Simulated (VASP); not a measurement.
# NbSiN3 (P2_1) in VASP: further runs

Runs on NbSiN3. Level: PBE. Tasks: equation of state.

All numbers are computed with VASP 6.6.1; they aren't measurements. Logs are shortened: lines on timing, memory, paths and dates and some standing lists are left out, and cuts for length are marked.

## Step 1: The structure

Symmetry: P2_1, No. 4, monoclinic system. The conventional cell has a = 5.745 Å, b = 5.158 Å, c = 5.864 Å, α = 90.00°, β = 117.80°, γ = 90.00°. Nb (site symmetry 1) is surrounded by 4 N at 1.81 to 2.02 Å. Around Si (site symmetry 1) lie 4 N at 1.70 to 1.77 Å. Around N (site symmetry 1) lie 1 Si at 1.70 Å and 1 Nb at 1.81 Å. N (site symmetry 1) is surrounded by 1 Si at 1.77 Å and 2 Nb at 1.98 to 2.02 Å. Around N (site symmetry 1) lie 2 Si at 1.76 Å and 1 Nb at 2.01 Å.

The cell was built by a generator and needn't be a form met in nature.

## Step 2: Equation of state, PBE, 15.37 Å³/atom

The input, INCAR:

```
SYSTEM = NbSiN3
PREC = Accurate
ENCUT = 520
EDIFF = 1E-6
ISMEAR = 0
SIGMA = 0.03
LREAL = .FALSE.
LASPH = .TRUE.
NELM = 100
ALGO = Normal
ISIF = 4
LWAVE = .FALSE.
LCHARG = .FALSE.
GGA = PE
IBRION = 2
NSW = 30
EDIFFG = -0.02
KPAR = 8
```

The input, KPOINTS:

```
Automatic mesh
0
G
  6 6 6
  0 0 0
```

The input, POSCAR:

```
NbSiN3
1.0
    5.7446080000      0.0000000000      0.0000000000
    0.0000000000      5.1577800000      0.0000000000
   -2.7349780000      0.0000000000      5.1875140000
Nb Si N
2 2 6
Direct
    0.5163240000      0.7839360000      0.1856180000
    0.4836760000      0.2839360000      0.8143820000
    0.1604840000      0.7836070000      0.5211440000
    0.8395160000      0.2836070000      0.4788560000
    0.2857660000      0.7385740000      0.3122660000
    0.3848690000      0.6502430000      0.8219790000
    0.8625470000      0.6135930000      0.4156360000
    0.7142340000      0.2385740000      0.6877340000
    0.1374530000      0.1135930000      0.5843640000
    0.6151310000      0.1502430000      0.1780210000
```

Potentials or basis: VASP PAW PBE potentials, release 64 (Nb_sv, Si, N).

Command:

```console
> cat potpaw_PBE.64/Nb_sv/POTCAR potpaw_PBE.64/Si/POTCAR potpaw_PBE.64/N/POTCAR > POTCAR
> mpirun -np 8 vasp_std > vasp.out
```

OUTCAR:

```text
SYSTEM = NbSiN3
   PREC = Accurate
   ENCUT = 520
   EDIFF = 1E-6
   ISMEAR = 0
   LREAL = .FALSE.
   LASPH = .TRUE.
   NELM = 100
   ISIF = 4
   GGA = PE
   IBRION = 2
   NSW = 30
   EDIFFG = -0.02

 ion  position               nearest neighbor table
   1  0.516  0.784  0.186-   5 1.81  10 1.98   7 2.01   6 2.02
   2  0.484  0.284  0.814-   8 1.81   6 1.98   9 2.01  10 2.02
   3  0.160  0.784  0.521-   5 1.70   7 1.76   9 1.76   6 1.77   4 3.11   4 3.11
   4  0.840  0.284  0.479-   8 1.70   9 1.76   7 1.76  10 1.77   3 3.11   3 3.11
   5  0.286  0.739  0.312-   3 1.70   1 1.81
   6  0.385  0.650  0.822-   3 1.77   2 1.98   1 2.02
   7  0.863  0.614  0.416-   3 1.76   4 1.76   1 2.01
   8  0.714  0.239  0.688-   4 1.70   2 1.81
   9  0.137  0.114  0.584-   4 1.76   3 1.76   2 2.01
  10  0.615  0.150  0.178-   4 1.77   1 1.98   2 2.02

  LATTYP: Found a simple monoclinic cell.
 ALAT       =     5.7446080000
 B/A-ratio  =     0.8978471638
 C/A-ratio  =     1.0208413515
 COS(beta)  =    -0.4663749170

  Lattice vectors:

 A1 = (   5.7446080000,   0.0000000000,   0.0000000000)
 A2 = (   0.0000000000,   5.1577800000,   0.0000000000)
 A3 = (  -2.7349780000,   0.0000000000,   5.1875140000)

Analysis of symmetry for initial positions (statically):
=====================================================================
 Subroutine PRICEL returns:
 Original cell was already a primitive cell.

 Routine SETGRP: Setting up the symmetry group for a
 simple monoclinic supercell.

 Subroutine GETGRP returns: Found  2 space group operations
 (whereof  1 operations were pure point group operations)
 out of a pool of  4 trial point group operations.

The static configuration has the point symmetry C_1 .
 The point group associated with its full space group is C_2 .

Analysis of symmetry for dynamics (positions and initial velocities):
=====================================================================
 Subroutine PRICEL returns:
 Original cell was already a primitive cell.

 Routine SETGRP: Setting up the symmetry group for a
 simple monoclinic supercell.

 Subroutine GETGRP returns: Found  2 space group operations
 (whereof  1 operations were pure point group operations)
 out of a pool of  4 trial point group operations.

The dynamic configuration has the point symmetry C_1 .
 The point group associated with its full space group is C_2 .

 Subroutine INISYM returns: Found  2 space group operations
 (whereof  1 operations are pure point group operations),
 and found     1 'primitive' translations

----------------------------------------------------------------------------------------

                                     Primitive cell

  volume of cell :     153.7031

  direct lattice vectors                    reciprocal lattice vectors
     5.744608000  0.000000000  0.000000000     0.174076282  0.000000000  0.091777063
     0.000000000  5.157780000  0.000000000     0.000000000  0.193881864  0.000000000
    -2.734978000  0.000000000  5.187514000     0.000000000  0.000000000  0.192770564

  length of vectors
     5.744608000  5.157780000  5.864333394     0.196788163  0.193881864  0.192770564

  position of ions in fractional coordinates (direct lattice)
     0.516324000  0.783936000  0.185618000
     0.483676000  0.283936000  0.814382000
     0.160484000  0.783607000  0.521144000
     0.839516000  0.283607000  0.478856000
     0.285766000  0.738574000  0.312266000
     0.384869000  0.650243000  0.821979000
     0.862547000  0.613593000  0.415636000
     0.714234000  0.238574000  0.687734000
     0.137453000  0.113593000  0.584364000
     0.615131000  0.150243000  0.178021000

  ion indices of the primitive-cell ions
   primitive index   ion index
                 1           1
                 2           2
                 3           3
                 4           4
                 5           5
                 6           6
                 7           7
                 8           8
                 9           9
                10          10

----------------------------------------------------------------------------------------

 KPOINTS: Automatic mesh

Automatic generation of k-mesh.
 Grid dimensions read from file:
 generate k-points for:    6    6    6

 Generating k-lattice:

  Cartesian coordinates                     Fractional coordinates (reciprocal lattice)
     0.029012714  0.000000000  0.015296177     0.166666667  0.000000000 -0.000000000
     0.000000000  0.032313644  0.000000000     0.000000000  0.166666667  0.000000000
     0.000000000  0.000000000  0.032128427     0.000000000  0.000000000  0.166666667

  Length of vectors
     0.032798027  0.032313644  0.032128427

  Shift w.r.t. Gamma in fractional coordinates (k-lattice)
     0.000000000  0.000000000  0.000000000

 Subroutine IBZKPT returns following result:
 ===========================================

 Found     80 irreducible k-points:

 Following reciprocal coordinates:
            Coordinates               Weight
  0.000000  0.000000  0.000000      1.000000
  0.166667  0.000000 -0.000000      2.000000
  0.333333  0.000000  0.000000      2.000000
  0.500000  0.000000 -0.000000      1.000000
  0.000000  0.166667  0.000000      2.000000
  0.166667  0.166667 -0.000000      4.000000
[... 16 lines left out ...]
  0.000000  0.166667  0.166667      4.000000
  0.166667  0.166667  0.166667      4.000000
 [... further k-points ...]
   k-points           NKPTS =     80   k-points in BZ     NKDIM =     80   number of bands    NBANDS=     38
   number of dos      NEDOS =    301   number of ions     NIONS =     10
   total plane-waves  NPLWV =  92160
   dimension x,y,z NGX =    48 NGY =   40 NGZ =   48
   dimension x,y,z NGXF=    96 NGYF=   80 NGZF=   96
   ions per type =               2   2   6
   NGX,Y,Z   is equivalent  to a cutoff of  13.89, 12.89, 13.61 a.u.
   NGXF,Y,Z  is equivalent  to a cutoff of  27.78, 25.79, 27.21 a.u.
 SYSTEM =  NbSiN3
   PREC   = accura    normal or accurate (medium, high low for compatibility)
   ISTART =      0    job   : 0-new  1-cont  2-samecut
   ICHARG =      2    charge: 1-file 2-atom 10-const
   ISPIN  =      1    spin polarized calculation?
   LNONCOLLINEAR =      F non collinear calculations
   LSORBIT =      F    spin-orbit coupling
   LASPH  =      T    aspherical Exc in radial PAW
   ENCUT  =  520.0 eV  38.22 Ry    6.18 a.u.  10.68  9.59 10.90*2*pi/ulx,y,z
   NELM   =    100;   NELMIN=  2; NELMDL= -5     # of ELM steps
   EDIFF  = 0.1E-05   stopping-criterion for ELM
   LREAL  =      F    real-space projection
   EDIFFG = -.2E-01   stopping-criterion for IOM
   NSW    =     30    number of steps for IOM
   IBRION =      2    ionic relax: 0-MD 1-quasi-New 2-CG
   NFREE  =      1    steps in history (QN), initial steepest desc. (CG)
   ISIF   =      4    stress and relaxation
   ISYM   =      2    0-nonsym 1-usesym 2-fastsym
   POTIM  = 0.5000    time-step for ionic-motion
   TEBEG  =    0.0;   TEEND  =   0.0 temperature during run
   PSTRESS=    0.0 pullay stress
   NELECT =      64.0000    total number of electrons
   NUPDOWN=      -1.0000    fix difference up-down
   EMIN   =  10.00;   EMAX   =-10.00  energy-range for DOS
   EFERMI =   0.00;   METHOD = LEGACY
   ISMEAR =     0;   SIGMA  =   0.03  broadening in eV -4-tet -1-fermi 0-gaus
   EFERMI_NEDOS =   21; number of points for ismear=-14 and -15
   IALGO  =     38    algorithm
   IMIX   =      4    mixing-type and parameters
     AMIX     =   0.40;   BMIX     =  1.00
     AMIX_MAG =   1.60;   BMIX_MAG =  1.00
  volume/ion in A,a.u.               =      15.37       103.72
  Fermi-wavevector in a.u.,A,eV,Ry     =   1.222477  2.310146 20.333223  1.494450
  Thomas-Fermi vector in A             =   2.357622
   LORBIT       =      0    0 simple, 1 ext, 2 COOP (PROOUT), +10 PAW based schemes
   GGA     = PE    functional components
   LHFCALC =     F    Hartree Fock is set to
   AEXX    =    0.0000 exact exchange contribution
   IVDW    =     0    specifies the selected vdW correction
   LEPSILON=     F    determine dielectric tensor
   LRPA    =     F    only Hartree local field effects (RPA)
 conjugate gradient relaxation of ions
 non-spin polarized calculation
 Gauss-broadening in eV      SIGMA  =   0.03
  energy-cutoff  :      520.00
  volume of cell :      153.70
 maximum number of plane-waves:      4166
 NGX is ok and might be reduce to    48
   NGX = 21   NGY = 19   NGZ = 21

 number of electron      64.0000001 magnetization

 Free energy of the ion-electron system (eV)
  ---------------------------------------------------
  ext. energy  EPLUGINS =         0.00000000
  ---------------------------------------------------
  free energy    TOTEN  =       -89.24438452 eV

  energy without entropy =      -89.24438452  energy(sigma->0) =      -89.24438452

 E-fermi :   3.7630     XC(G=0):  -9.3171

 val. band max:        3.5884362398   @ k =   0.0000   0.0000   0.0000
 cond. band min:       5.3422490168   @ k =   0.0000   0.0000   0.0000
 fundamental gap:      1.7538127770
 Fermi energy:         3.7630061405

 k-point     1 :       0.0000    0.0000    0.0000
  band No.  band energies     occupation
      1     -51.1893      2.00000
      2     -51.1681      2.00000
      3     -27.5356      2.00000
      4     -27.4464      2.00000
      5     -27.3808      2.00000
      6     -27.3538      2.00000
[... 30 lines left out ...]
     37       7.8126      0.00000
     38       7.9871      0.00000

 k-point     2 :       0.1667    0.0000   -0.0000
  band No.  band energies     occupation
      1     -51.1893      2.00000
      2     -51.1681      2.00000
      3     -27.5356      2.00000
      4     -27.4464      2.00000
      5     -27.3813      2.00000
      6     -27.3536      2.00000
[... 894 lines left out ...]
 k-point    24 :       0.1667    0.1667    0.1667
  band No.  band energies     occupation
      1     -51.1879      2.00000
      2     -51.1695      2.00000
      3     -27.5332      2.00000
      4     -27.4573      2.00000
      5     -27.3801      2.00000
      6     -27.3561      2.00000
[... 30 lines left out ...]
     37       7.8626      0.00000
     38       8.0790      0.00000

 [... further k-points ...]

------------------------ aborting loop because EDIFF is reached ----------------------------------------

  FORCE on cell =-STRESS in cart. coord.  units (eV):
  Direction    XX          YY          ZZ          XY          YZ          ZX
  --------------------------------------------------------------------------------------
  -------------------------------------------------------------------------------------
  Total       -0.0032658      0.0183013      0.0221175      0.0000000      0.0000000      0.0246712
  in kB       -0.0340425      0.1907698      0.2305492      0.0000000      0.0000000      0.2571687
  external PRESSURE =       0.1290922 kB  Pullay stress =       0.0000000 kB

 VOLUME and BASIS-vectors are now :
 -----------------------------------------------------------------------------
  energy-cutoff  :      520.00
  volume of cell :      153.70
      direct lattice vectors                 reciprocal lattice vectors
     5.744608000  0.000000000  0.000000000     0.174076282  0.000000000  0.091777063
     0.000000000  5.157780000  0.000000000     0.000000000  0.193881864  0.000000000
    -2.734978000  0.000000000  5.187514000     0.000000000  0.000000000  0.192770564

 POSITION                                       TOTAL-FORCE (eV/Angst)
 -----------------------------------------------------------------------------------
      2.45842      4.04337      0.96290        -0.001772     -0.000973     -0.002272
      0.55121      1.46448      4.22462         0.001772     -0.000973      0.002272
     -0.50340      4.04167      2.70344         0.004580      0.002917      0.000866
      3.51303      1.46278      2.48407        -0.004580      0.002917     -0.000866
      0.78757      3.80940      1.61988         0.001564      0.000792      0.003292
     -0.03717      3.35381      4.26403         0.000803     -0.002926      0.006183
      3.81824      3.16478      2.15612        -0.001720      0.000191     -0.002989
      2.22206      1.23051      3.56763        -0.001564      0.000792     -0.003292
     -0.80861      0.58589      3.03140         0.001720      0.000191      0.002989
      3.04680      0.77492      0.92349        -0.000803     -0.002926     -0.006183
 -----------------------------------------------------------------------------------
    total drift:                                0.000000     -0.000588     -0.000001

  FREE ENERGIE OF THE ION-ELECTRON SYSTEM (eV)
  ---------------------------------------------------
  free  energy   TOTEN  =       -89.2443845238 eV

  energy  without entropy=      -89.2443845238  energy(sigma->0) =      -89.24438452

 reached required accuracy - stopping structural energy minimisation
```

Wall time 72 s (8 MPI ranks of Intel Xeon Platinum 8559C (Emerald Rapids), shared host); peak memory 0.59 GiB.

What came out:

```yaml
Free_energy: -89.2444 eV
Pressure: 0.0 GPa
Largest_force: 0.007 eV/Å
Band_gap_on_the_k_mesh: 1.75 eV, direct
```

## Step 3: Equation of state, PBE, 14.91 Å³/atom (volume scaled by 0.97)

INCAR is that of step 2.

KPOINTS is that of step 2.

POSCAR: that of step 2 with these lines changed.

```diff
@@ -2,5 +2,5 @@
 1.0
-    5.7446080000      0.0000000000      0.0000000000
-    0.0000000000      5.1577800000      0.0000000000
-   -2.7349780000      0.0000000000      5.1875140000
+    5.6865776891      0.0000000000      0.0000000000
+    0.0000000000      5.1056776499      0.0000000000
+   -2.7073500707      0.0000000000      5.1351112859
 Nb Si N
```

Potentials or basis: VASP PAW PBE potentials, release 64 (Nb_sv, Si, N).

Command:

```console
> cat potpaw_PBE.64/Nb_sv/POTCAR potpaw_PBE.64/Si/POTCAR potpaw_PBE.64/N/POTCAR > POTCAR
> mpirun -np 8 vasp_std > vasp.out
```

It took 11 min on 8 MPI ranks of Intel Xeon Platinum 8559C (Emerald Rapids), shared host; peak memory 0.58 GiB.

The run converged. Its results:

- Free energy: -89.1982 eV
- Pressure: 2.8 GPa
- Largest force: 0.016 eV/Å
- Band gap on the k mesh: 1.87 eV, indirect (least direct gap 1.90 eV)

## Step 4: Equation of state, PBE, 15.83 Å³/atom (volume scaled by 1.03)

INCAR is that of step 3.

KPOINTS is that of step 3.

POSCAR: that of step 3 with these lines changed.

```diff
@@ -2,5 +2,5 @@
 1.0
-    5.6865776891      0.0000000000      0.0000000000
-    0.0000000000      5.1056776499      0.0000000000
-   -2.7073500707      0.0000000000      5.1351112859
+    5.8014890062      0.0000000000      0.0000000000
+    0.0000000000      5.2088504501      0.0000000000
+   -2.7620587513      0.0000000000      5.2388788653
 Nb Si N
```

Command:

```console
> cat potpaw_PBE.64/Nb_sv/POTCAR potpaw_PBE.64/Si/POTCAR potpaw_PBE.64/N/POTCAR > POTCAR
> mpirun -np 8 vasp_std > vasp.out
```

Wall time 8.9 min (8 MPI ranks of Intel Xeon Platinum 8559C (Emerald Rapids), shared host); peak memory 0.63 GiB.

It converged, with:

| Property | Result |
| --- | --- |
| Free energy | -89.2032 eV |
| Pressure | -3.2 GPa |
| Largest force | 0.017 eV/Å |
| Band gap on the k mesh | 1.64 eV, direct |

## Step 5: Equation of state, PBE, 14.45 Å³/atom (volume scaled by 0.94)

INCAR is that of step 4.

KPOINTS is that of step 4.

POSCAR: that of step 4 with these lines changed.

```diff
@@ -2,5 +2,5 @@
 1.0
-    5.8014890062      0.0000000000      0.0000000000
-    0.0000000000      5.2088504501      0.0000000000
-   -2.7620587513      0.0000000000      5.2388788653
+    5.6273381968      0.0000000000      0.0000000000
+    0.0000000000      5.0524896398      0.0000000000
+   -2.6791464564      0.0000000000      5.0816166532
 Nb Si N
```

Command:

```console
> cat potpaw_PBE.64/Nb_sv/POTCAR potpaw_PBE.64/Si/POTCAR potpaw_PBE.64/N/POTCAR > POTCAR
> mpirun -np 8 vasp_std > vasp.out
```

Run time: 14 min. Hardware: 8 MPI ranks of Intel Xeon Platinum 8559C (Emerald Rapids), shared host; peak memory 0.58 GiB.

It converged, with:

* Free energy: -89.0795 eV
* Pressure: 5.0 GPa
* Largest force: 0.020 eV/Å
* Band gap on the k mesh: 1.88 eV, indirect (least direct gap 2.02 eV)

## Step 6: Equation of state, PBE, 16.29 Å³/atom (volume scaled by 1.06)

INCAR is that of step 5.

KPOINTS is that of step 5.

POSCAR: that of step 5 with these lines changed.

```diff
@@ -2,5 +2,5 @@
 1.0
-    5.6273381968      0.0000000000      0.0000000000
-    0.0000000000      5.0524896398      0.0000000000
-   -2.6791464564      0.0000000000      5.0816166532
+    5.8572759766      0.0000000000      0.0000000000
+    0.0000000000      5.2589386232      0.0000000000
+   -2.7886186378      0.0000000000      5.2892557909
 Nb Si N
```

Potentials or basis: VASP PAW PBE potentials, release 64 (Nb_sv, Si, N).

Command:

```console
> cat potpaw_PBE.64/Nb_sv/POTCAR potpaw_PBE.64/Si/POTCAR potpaw_PBE.64/N/POTCAR > POTCAR
> mpirun -np 8 vasp_std > vasp.out
```

Wall time 10 min (8 MPI ranks of Intel Xeon Platinum 8559C (Emerald Rapids), shared host); peak memory 0.64 GiB.

The run converged. Its results:

```yaml
Free_energy: -89.0665 eV
Pressure: -6.5 GPa
Largest_force: 0.017 eV/Å
Band_gap_on_the_k_mesh: 1.55 eV, direct
```
